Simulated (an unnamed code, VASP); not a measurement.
**MoSeS in VASP and in the unnamed code**

INCAR

```
SYSTEM = MoSeS
PREC = Accurate ; ENCUT = 520
EDIFF = 1E-7 ; ISMEAR = 0
SIGMA = 0.04 ; LREAL = .False.
LASPH = .True. ; NELM = 100
ALGO = Normal ; ISIF = 2
LWAVE = .False. ; LCHARG = .True.
LDIPOL = .True. ; IDIPOL = 3
DIPOL = 0.5 0.5 0.617 ; GGA = PS
IVDW = 13 ; LELF = .True.
LVHAR = .True. ; LVACPOTAV = .True.
NBANDS = 20
```

File KPOINTS:

```
Automatic mesh
0
Gamma
  12 12 1
  0 0 0
```

POSCAR

```
MoSeS
1.0
    3.2356011325      0.0000000000      0.0000000000
   -1.6178005663      2.8021127773      0.0000000000
    0.0000000000      0.0000000000     24.5200000000
S Mo Se
1 1 1
Direct
    0.0000000000      0.0000000000      0.5534776713
    0.3333333333      0.6666666667      0.6147975939
    0.0000000000      0.0000000000      0.6835215252
```

Input for the unnamed code:

```yaml
crystal:
  lattice:
    - [3.2356011325, 0.0, 0.0]
    - [-1.6178005663, 2.8021127773, 0.0]
    - [0.0, 0.0, 24.52]
  atoms:
    - { symbol: S, position: [0.0, 0.0, 0.5534776713] }
    - { symbol: Mo, position: [0.3333333333, 0.6666666667, 0.6147975939] }
    - { symbol: Se, position: [0.0, 0.0, 0.6835215252] }
basis:
  ecutwfc: 420
kpoints:
  mp_grid: { grid: [12, 12, 1] }
hamiltonian:
  xc: pbesol
  dispersion: d4
  pseudopotentials: { kind: paw, paw: { folder: soft_1 } }
scf:
  occupations: { method: gaussian, width: 0.04 }
  n_extra_bands: 7
  max_iter: 160
output:
  forces: true
  eigenvalues: true
  write_density: true
  write_potential: true
  elf: true
  volumetric_format: npy
efield:
  axis: 3
  dipole_correction: true
```

Alike in both runs: task single point; functional PBEsol; dispersion D4; k mesh 12 × 12 × 1; occupations gaussian, width 0.04 eV; no spin polarisation.

|  | VASP | unnamed code |
| --- | --- | --- |
| version | VASP 6.6.1 | unnamed code |
| potentials or method | VASP PAW PBE potentials, release 64 (S, Mo_sv, Se) | scalar-relativistic, plane waves, PAW |
| plane-wave cutoff (eV) | 520 | 420 |
| valence electrons in the cell | 26 | 36 |

|  | VASP | unnamed code | unnamed code less VASP |
| --- | --- | --- | --- |
| gap on the k mesh at the Fermi level (eV) | 1.50 | 1.49 | -0.008 |
| least direct gap on the mesh (eV) | 1.58 | 1.58 | -0.002 |
| rms of the force components (eV/Å) | 0.052 | 0.062 | +0.0094 |

Atom by atom the forces differ by 0.020 eV/Å (rms over components). The functional is the same, so the differences come from potentials, cutoffs and numerics. The two sets of potentials don't hold the same shells in valence. The unnamed code warned: «pseudo_functional_mismatch».

Caveats: the PAW data sets were made with another functional, which shifts forces and pressure a little (VASP).

Time and hardware:

- unnamed code: 3.5 s of wall time on 2 threads of an AMD EPYC 9R45 (Zen 5), started by `dft run input.yaml --threads 2 --pin off --max-ram 5120MiB --backend cpu --events-out ev --progress --plain --runs-dir out`.

Each time is that of a single run on a host shared with other jobs, which can slow it. A run may also have computed things that aren't shown. The unnamed code was a development build. These times show the scale of the cost.
